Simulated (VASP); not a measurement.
Energy against volume of Cu3Au (L1_2). Calculation: vdW-DF2, VASP's PBE PAW potentials (set 64) (plane waves; VASP). Numerical set-up: 520 eV cut-off, 8×8×8 Γ-centred mesh, first-order Methfessel-Paxton smearing of 0.10 eV, potentials Cu Au.

```tsv
V (Å³/atom)	E (eV/atom)
14.648	-0.33187
15.102	-0.33568
15.555	-0.33108
16.008	-0.31956
```

Fit these four points and predict the energy of the run at 14.195 Å³/atom.

A cubic in V^(−2/3), the third-order Birch-Murnaghan form, passes through the four points with V0 = 15.07 Å³/atom and B0 = 100 GPa, and gives -0.3179 eV/atom there. The run gave -0.3179 eV/atom, -0.0 meV/atom from the fit; all five points give B0 = 100 GPa.

The compound is Cu3Au in the L1_2 structure. It was relaxed first, which changed the volume by +14 %.
